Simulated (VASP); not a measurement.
These are PBEsol GGA, VASP's PBE PAW potentials (set 64) (plane waves; VASP) values and carry that method's errors.

Input for VASP

POSCAR:
```
Y
1
    6.4037530000     0.0000000000     0.0000000000
    3.2018760000     6.2471250000     0.0000000000
    0.0000000000     0.0000000000    25.8286810000
Y
10
Direct
  0.7496320000   0.1554980000   0.3484500000
  0.1881900000   0.6117160000   0.3821250000
  0.2934140000   0.0679330000   0.4158050000
  0.7319720000   0.5241510000   0.4494800000
  0.8371960000   0.9803690000   0.4831600000
  0.2757540000   0.4365870000   0.5168400000
  0.3809790000   0.8928050000   0.5505150000
  0.8195360000   0.3490220000   0.5841950000
  0.9247610000   0.8052400000   0.6178710000
  0.3633190000   0.2614580000   0.6515500000
```

KPOINTS:
```
kpoints
0
G
 5 5 1
0 0 0
```

### INCAR
```
SYSTEM = Y
PREC = Accurate
ENCUT = 300
EDIFF = 1E-6
NELM = 100
ALGO = Normal
LREAL = .FALSE.
LASPH = .TRUE.
ISMEAR = -1
SIGMA = 0.1
GGA = PS
LMAXMIX = 4
LWAVE = .FALSE.
LCHARG = .FALSE.
ISIF = 2
LDIPOL = .TRUE.
IDIPOL = 3
DIPOL = 0.5 0.5 0.5
```

POTCAR, in this order: Y_sv (PBE.64 set). Program: vasp_std.

The run wrote:

OSZICAR:
```
       N       E                     dE             d eps       ncg     rms          rms(c)
DAV:   1     0.425565206696E+03    0.42557E+03   -0.43655E+04  2476   0.927E+02
DAV:   2     0.633460885235E+01   -0.41923E+03   -0.40708E+03  1950   0.255E+02
DAV:   3    -0.573309128328E+02   -0.63666E+02   -0.62276E+02  2716   0.529E+01
DAV:   4    -0.684114576374E+02   -0.11081E+02   -0.10937E+02  2976   0.230E+01
DAV:   5    -0.698433550101E+02   -0.14319E+01   -0.14283E+01  2696   0.674E+00    0.760E+01
DAV:   6    -0.646679280428E+02    0.51754E+01   -0.54308E+01  2296   0.167E+01    0.347E+01
DAV:   7    -0.656727900159E+02   -0.10049E+01   -0.65360E+01  2464   0.133E+01    0.387E+01
DAV:   8    -0.617346932426E+02    0.39381E+01   -0.17096E+01  2432   0.812E+00    0.893E+00
DAV:   9    -0.617208641973E+02    0.13829E-01   -0.49843E+00  2496   0.447E+00    0.482E+00
DAV:  10    -0.617615779494E+02   -0.40714E-01   -0.49804E-01  2288   0.151E+00    0.497E+00
DAV:  11    -0.617342873631E+02    0.27291E-01   -0.50040E-01  2232   0.201E+00    0.172E+00
DAV:  12    -0.617267254923E+02    0.75619E-02   -0.77495E-02  2328   0.597E-01    0.403E-01
DAV:  13    -0.617288017778E+02   -0.20763E-02   -0.73543E-03  2568   0.176E-01    0.294E-01
DAV:  14    -0.617306868130E+02   -0.18850E-02   -0.33918E-03  2376   0.148E-01    0.164E-01
DAV:  15    -0.617321615837E+02   -0.14748E-02   -0.80534E-04  2272   0.628E-02    0.919E-02
DAV:  16    -0.617336551543E+02   -0.14936E-02   -0.54743E-04  2320   0.450E-02    0.379E-02
DAV:  17    -0.617345238520E+02   -0.86870E-03   -0.26152E-04  2224   0.305E-02    0.307E-02
DAV:  18    -0.617350575203E+02   -0.53367E-03   -0.11198E-04  1984   0.177E-02    0.224E-02
DAV:  19    -0.617354386886E+02   -0.38117E-03   -0.77039E-05  1936   0.164E-02    0.864E-03
DAV:  20    -0.617355805248E+02   -0.14184E-03   -0.23284E-05  1752   0.800E-03    0.856E-03
DAV:  21    -0.617356576277E+02   -0.77103E-04   -0.14059E-05  1592   0.625E-03    0.414E-03
DAV:  22    -0.617356823199E+02   -0.24692E-04   -0.67173E-06  1640   0.406E-03    0.248E-03
DAV:  23    -0.617356965781E+02   -0.14258E-04   -0.35540E-06  1552   0.234E-03    0.118E-03
DAV:  24    -0.617357035281E+02   -0.69500E-05   -0.13864E-06  1344   0.107E-03    0.956E-04
DAV:  25    -0.617357136389E+02   -0.10111E-04   -0.16452E-06  1440   0.108E-03    0.495E-04
DAV:  26    -0.617357200720E+02   -0.64331E-05   -0.78887E-07  1248   0.583E-04    0.612E-04
DAV:  27    -0.617357267428E+02   -0.66708E-05   -0.72207E-07  1272   0.573E-04    0.191E-04
DAV:  28    -0.617357294278E+02   -0.26850E-05   -0.57266E-07  1240   0.421E-04    0.199E-04
DAV:  29    -0.617357304455E+02   -0.10177E-05   -0.47383E-07  1224   0.348E-04    0.120E-04
DAV:  30    -0.617357307670E+02   -0.32151E-06   -0.40239E-07  1184   0.261E-04
   1 F= -.61735731E+02 E0= -.61355185E+02  d E =-.761091E+00
```

### OUTCAR
```
------------------------ aborting loop because EDIFF is reached ----------------------------------------
  FORCE on cell =-STRESS in cart. coord.  units (eV):
  Direction    XX          YY          ZZ          XY          YZ          ZX
  --------------------------------------------------------------------------------------
  Total      -12.8479324    -13.8458446     -9.5694895     -0.7856106     -0.6303747      0.1201938
  in kB      -19.9217199    -21.4690604    -14.8382388     -1.2181504     -0.9774451      0.1863699
  external PRESSURE =     -18.7430064 kB  Pullay stress =       0.0000000 kB
  volume of cell :     1033.28
      direct lattice vectors                 reciprocal lattice vectors
     6.403753000  0.000000000  0.000000000     0.156158428 -0.080036804  0.000000000
     3.201876000  6.247125000  0.000000000     0.000000000  0.160073634  0.000000000
     0.000000000  0.000000000 25.828681000     0.000000000  0.000000000  0.038716650
 POSITION                                       TOTAL-FORCE (eV/Angst)
 -----------------------------------------------------------------------------------
      5.29834      0.97142      9.00000         0.139916      0.092119      0.742237
      3.16376      3.82147      9.86978        -0.193026     -0.037344      0.452369
      2.09646      0.42439     10.73969        -0.053692      0.081526      0.154472
      6.36563      3.27444     11.60948         0.022399     -0.097185      0.007204
      8.50022      6.12449     12.47939         0.154281      0.041457     -0.134966
      3.16376      2.72741     13.34930        -0.154281     -0.041457      0.134966
      5.29835      5.57746     14.21908        -0.022399      0.097185     -0.007204
      6.36563      2.18038     15.08899         0.053692     -0.081526     -0.154472
      8.50022      5.03043     15.95879         0.193026      0.037344     -0.452369
      3.16376      1.63336     16.82868        -0.139916     -0.092119     -0.742237
 -----------------------------------------------------------------------------------
    total drift:                                0.012253      0.002202      0.289674
  FREE ENERGIE OF THE ION-ELECTRON SYSTEM (eV)
  ---------------------------------------------------
  free  energy   TOTEN  =       -61.7357307670 eV

  energy  without entropy=      -60.9746401420  energy(sigma->0) =      -61.35518545
```
(Selected blocks of OUTCAR.)

At this cut-off the stress carries a Pulay error, which pulls relaxed volumes low. The cell holds a wide vacuum, so values per volume refer to the whole cell.

The cell is a sheet with vacuum, built from a database entry that may be metastable or hypothetical.
